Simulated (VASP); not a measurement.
# NbSF (P6_3/mmc) in VASP: single point with r2SCAN

Aim: the single point of NbSF with r2SCAN.

Everything below comes from runs of VASP 6.6.1. Logs are shortened: lines on timing, memory, paths and dates and some standing lists are left out, and cuts for length are marked.

**1. The cell of the first run**

It takes space group P6_3/mmc (No. 194, hexagonal). The conventional cell has a = 3.728 Å, b = 3.728 Å, c = 15.321 Å, α = 90.00°, β = 90.00°, γ = 120.00°. Within 2.8 Å of Nb (site symmetry -6m2) lie 6 F at 2.15 Å and 2 S at 2.44 Å. Within 3.4 Å of Nb (site symmetry -3m) lie 6 S at 2.56 Å. F (site symmetry -6m2) has 3 Nb at 2.15 Å and 3 F at 2.15 Å within 2.8 Å. Within 2.8 Å of F (site symmetry -6m2) lie 3 Nb at 2.15 Å and 3 F at 2.15 Å. Within 3.3 Å of S (site symmetry 3m) lie 4 Nb at 2.44 to 2.56 Å and 6 F at 3.25 Å.

**2. Single point, r2SCAN**

POSCAR

```
NbSF
1.0
    3.7283565378      0.0000000000      0.0000000000
   -1.8641782689      3.2288514761      0.0000000000
    0.0000000000      0.0000000000     15.3205504311
Nb F S
4 4 4
Direct
    0.3333333333      0.6666666667      0.2500000000
    0.6666666667      0.3333333333      0.7500000000
    0.0000000000      0.0000000000      0.0000000000
    0.0000000000      0.0000000000      0.5000000000
    0.3333333333      0.6666666667      0.7500000000
    0.6666666667      0.3333333333      0.2500000000
    0.0000000000      0.0000000000      0.2500000000
    0.0000000000      0.0000000000      0.7500000000
    0.3333333333      0.6666666667      0.0907431384
    0.6666666667      0.3333333333      0.5907431384
    0.3333333333      0.6666666667      0.4092568616
    0.6666666667      0.3333333333      0.9092568616
```

INCAR.step1

```
PREC = Accurate
ENCUT = 520
ISMEAR = -1
SIGMA = 0.0256
LREAL = False
LASPH = True
NELM = 60
NBANDS = 64
GGA = PE
ALGO = Normal
EDIFF = 1E-4
LWAVE = True
LCHARG = False
```

INCAR.step2

```
PREC = Accurate
ENCUT = 520
EDIFF = 1E-7
ISMEAR = -1
SIGMA = 0.0256
LREAL = False
LASPH = True
NELM = 60
ALGO = Normal
ISIF = 2
LWAVE = False
LCHARG = False
METAGGA = R2SCAN
LMIXTAU = True
NBANDS = 64
ISTART = 1
```

KPOINTS

```
regular mesh
0
Gamma
  6 6 2
```

Potentials or basis: VASP PAW PBE potentials, release 64 (Nb_sv, F, S).

Run with:

```console
> cat potpaw_PBE.64/Nb_sv/POTCAR potpaw_PBE.64/F/POTCAR potpaw_PBE.64/S/POTCAR > POTCAR
> cp INCAR.step1 INCAR
> mpirun -np 1 vasp_std > vasp.out
> cp INCAR.step2 INCAR
> mpirun -np 1 vasp_std > vasp.out
```

OUTCAR:

```text
PREC = Accurate
   ENCUT = 520
   EDIFF = 1E-7
   ISMEAR = -1
   LREAL = False
   LASPH = True
   NELM = 60
   ISIF = 2
   METAGGA = R2SCAN
   ISTART = 1

 ion  position               nearest neighbor table
   1  0.333  0.667  0.250-   6 2.15   6 2.15   7 2.15   7 2.15   7 2.15   6 2.15   9 2.44  11 2.44

   2  0.667  0.333  0.750-   5 2.15   5 2.15   8 2.15   8 2.15   8 2.15   5 2.15  10 2.44  12 2.44

   3  0.000  0.000  0.000-   9 2.56  12 2.56   9 2.56  12 2.56  12 2.56   9 2.56
   4  0.000  0.000  0.500-  10 2.56  11 2.56  11 2.56  10 2.56  10 2.56  11 2.56
   5  0.333  0.667  0.750-   2 2.15   2 2.15   2 2.15
   6  0.667  0.333  0.250-   1 2.15   1 2.15   1 2.15
   7  0.000  0.000  0.250-   1 2.15   1 2.15   1 2.15
   8  0.000  0.000  0.750-   2 2.15   2 2.15   2 2.15
   9  0.333  0.667  0.091-   1 2.44   3 2.56   3 2.56   3 2.56
  10  0.667  0.333  0.591-   2 2.44   4 2.56   4 2.56   4 2.56
  11  0.333  0.667  0.409-   1 2.44   4 2.56   4 2.56   4 2.56
  12  0.667  0.333  0.909-   2 2.44   3 2.56   3 2.56   3 2.56

  LATTYP: Found a hexagonal cell.
 ALAT       =     3.7283565378
 C/A-ratio  =     4.1091967133

  Lattice vectors:

 A1 = (   3.7283565378,   0.0000000000,   0.0000000000)
 A2 = (  -1.8641782689,   3.2288514761,   0.0000000000)
 A3 = (   0.0000000000,   0.0000000000,  15.3205504311)

Analysis of symmetry for initial positions (statically):
=====================================================================
 Subroutine PRICEL returns:
 Original cell was already a primitive cell.

 Routine SETGRP: Setting up the symmetry group for a
 hexagonal supercell.

 Subroutine GETGRP returns: Found 24 space group operations
 (whereof 12 operations were pure point group operations)
 out of a pool of 24 trial point group operations.

The static configuration has the point symmetry D_3d.
 The point group associated with its full space group is D_6h.

Analysis of symmetry for dynamics (positions and initial velocities):
=====================================================================
 Subroutine PRICEL returns:
 Original cell was already a primitive cell.

 Routine SETGRP: Setting up the symmetry group for a
 hexagonal supercell.

 Subroutine GETGRP returns: Found 24 space group operations
 (whereof 12 operations were pure point group operations)
 out of a pool of 24 trial point group operations.

[... 118 lines left out ...]
   POTIM  = 0.5000    time-step for ionic-motion
   TEBEG  =    0.0;   TEEND  =   0.0 temperature during run
   PSTRESS=    0.0 pullay stress
   NELECT =     104.0000    total number of electrons
   NUPDOWN=      -1.0000    fix difference up-down
   EMIN   =  10.00;   EMAX   =-10.00  energy-range for DOS
   EFERMI =   0.00;   METHOD = LEGACY
   ISMEAR =    -1;   SIGMA  =   0.03  broadening in eV -4-tet -1-fermi 0-gaus
   EFERMI_NEDOS =   21; number of points for ismear=-14 and -15
   IALGO  =     38    algorithm
   IMIX   =      4    mixing-type and parameters
     AMIX     =   0.40;   BMIX     =  1.00
     AMIX_MAG =   1.60;   BMIX_MAG =  1.00
  volume/ion in A,a.u.               =      15.37       103.72
  Fermi-wavevector in a.u.,A,eV,Ry     =   1.352506  2.555866 24.888777  1.829273
  Thomas-Fermi vector in A             =   2.479839
   LORBIT       =      0    0 simple, 1 ext, 2 COOP (PROOUT), +10 PAW based schemes
   METAGGA = R2SCAN    functional components
   LHFCALC =     F    Hartree Fock is set to
   AEXX    =    0.0000 exact exchange contribution
   IVDW    =     0    specifies the selected vdW correction
   LEPSILON=     F    determine dielectric tensor
   LRPA    =     F    only Hartree local field effects (RPA)
 non-spin polarized calculation
  energy-cutoff  :      520.00
  volume of cell :      184.43
 maximum number of plane-waves:      4986
 NGX is ok and might be reduce to    28
   NGX = 13   NGY = 13   NGZ = 57

 number of electron     104.0000020 magnetization

 Free energy of the ion-electron system (eV)
  ---------------------------------------------------
  ext. energy  EPLUGINS =         0.00000000
  ---------------------------------------------------
  free energy    TOTEN  =      -164.87763898 eV

  energy without entropy =     -164.86535562  energy(sigma->0) =     -164.87149730

 E-fermi :   8.2367     XC(G=0): -11.5759

 val. band max:        8.2068271926   @ k =   0.3333   0.1667   0.0000
 cond. band min:       8.2450860868   @ k =   0.3333   0.3333   0.0000
 fundamental gap:      0.0382588943
 Fermi energy:         8.2366853595

 k-point     1 :       0.0000    0.0000    0.0000
  band No.  band energies     occupation
      1     -50.3004      2.00000
      2     -50.3004      2.00000
      3     -49.5657      2.00000
      4     -49.5657      2.00000
      5     -25.8341      2.00000
      6     -25.8341      2.00000
[... 927 lines left out ...]
     63      11.0809      0.00000
     64      11.0814      0.00000

------------------------ aborting loop because EDIFF is reached ----------------------------------------

  FORCE on cell =-STRESS in cart. coord.  units (eV):
  Direction    XX          YY          ZZ          XY          YZ          ZX
  --------------------------------------------------------------------------------------
  -------------------------------------------------------------------------------------
  Total       -0.1229859     -0.1229859     -0.3169690      0.0000000      0.0000000     -0.0000000
  in kB       -1.0683806     -1.0683806     -2.7535157      0.0000000      0.0000000     -0.0000000
  external PRESSURE =      -1.6300923 kB  Pullay stress =       0.0000000 kB

 VOLUME and BASIS-vectors are now :
 -----------------------------------------------------------------------------
  energy-cutoff  :      520.00
  volume of cell :      184.43
      direct lattice vectors                 reciprocal lattice vectors
     3.728356538  0.000000000  0.000000000     0.268214692  0.154853825  0.000000000
    -1.864178269  3.228851476  0.000000000     0.000000000  0.309707649  0.000000000
     0.000000000  0.000000000 15.320550431     0.000000000  0.000000000  0.065271806

 POSITION                                       TOTAL-FORCE (eV/Angst)
 -----------------------------------------------------------------------------------
     -0.00000      2.15257      3.83014         0.000000     -0.000000      0.000000
      1.86418      1.07628     11.49041        -0.000000      0.000000      0.000000
      0.00000      0.00000      0.00000        -0.000000     -0.000000      0.000000
      0.00000      0.00000      7.66028        -0.000000     -0.000000      0.000000
     -0.00000      2.15257     11.49041        -0.000000      0.000000      0.000000
      1.86418      1.07628      3.83014         0.000000     -0.000000     -0.000000
      0.00000      0.00000      3.83014        -0.000000     -0.000000      0.000000
      0.00000      0.00000     11.49041         0.000000     -0.000000     -0.000000
     -0.00000      2.15257      1.39023         0.000000     -0.000000     -0.008805
      1.86418      1.07628      9.05051        -0.000000     -0.000000     -0.008805
     -0.00000      2.15257      6.27004         0.000000     -0.000000      0.008805
      1.86418      1.07628     13.93032        -0.000000     -0.000000      0.008805
 -----------------------------------------------------------------------------------
    total drift:                                0.000000      0.000000      0.000000

  FREE ENERGIE OF THE ION-ELECTRON SYSTEM (eV)
  ---------------------------------------------------
  free  energy   TOTEN  =      -164.8776389824 eV

  energy  without entropy=     -164.8653556152  energy(sigma->0) =     -164.87149730
```

OSZICAR.step1:

```text
N       E                     dE             d eps       ncg     rms          rms(c)
DAV:   1     0.115730784441E+04    0.11573E+04   -0.56354E+04  1808   0.162E+03
DAV:   2     0.179487884346E+02   -0.11394E+04   -0.11122E+04  2272   0.587E+02
DAV:   3    -0.843369188000E+02   -0.10229E+03   -0.10062E+03  2712   0.154E+02
DAV:   4    -0.908661535776E+02   -0.65292E+01   -0.64441E+01  3104   0.343E+01
DAV:   5    -0.912058331767E+02   -0.33968E+00   -0.33645E+00  2792   0.699E+00    0.194E+01
DAV:   6    -0.848142736818E+02    0.63916E+01   -0.65424E+01  2640   0.314E+01    0.140E+01
DAV:   7    -0.854150147455E+02   -0.60074E+00   -0.58885E+01  2720   0.191E+01    0.137E+01
DAV:   8    -0.827327508282E+02    0.26823E+01   -0.22933E+01  2848   0.104E+01    0.530E+00
DAV:   9    -0.826898065034E+02    0.42944E-01   -0.84864E-01  2536   0.396E+00    0.117E+00
DAV:  10    -0.826943010732E+02   -0.44946E-02   -0.88107E-02  3104   0.118E+00    0.709E-01
DAV:  11    -0.826964241939E+02   -0.21231E-02   -0.81361E-03  2568   0.396E-01    0.365E-01
DAV:  12    -0.826969946907E+02   -0.57050E-03   -0.39935E-03  2384   0.331E-01    0.509E-02
DAV:  13    -0.826969902802E+02    0.44105E-05   -0.21352E-04  1424   0.859E-02
   1 F= -.82696990E+02 E0= -.82690181E+02  d E =-.136180E-01
```

Run time: 57 min. Hardware: 1 thread of Intel Xeon 8259CL, shared host; peak memory 0.4 GiB.

Results:

| Quantity | Value |
| --- | --- |
| Free energy | -164.8776 eV |
| Pressure | -0.2 GPa |
| Largest force | 0.009 eV/Å |
| Band gap on the k mesh | zero (bands 52 and 53 overlap by 0.62 eV) |

Forces in eV/Å, atoms in the order of the input:
```
Nb   0.000  0.000  0.000
Nb   0.000  0.000  0.000
Nb   0.000  0.000  0.000
Nb   0.000  0.000  0.000
F    0.000  0.000  0.000
F    0.000  0.000  0.000
F    0.000  0.000  0.000
F    0.000  0.000  0.000
S    0.000  0.000 -0.009
S    0.000  0.000 -0.009
S    0.000  0.000  0.009
S    0.000  0.000  0.009
```

Stress tensor (GPa, compression positive):
```
-0.11  0.00  0.00
 0.00 -0.11  0.00
 0.00  0.00 -0.28
```

Caveat: the PAW data sets were made with another functional, which shifts forces and pressure a little.

The gap in the log of VASP goes by the Fermi energy; the results here count the filled bands.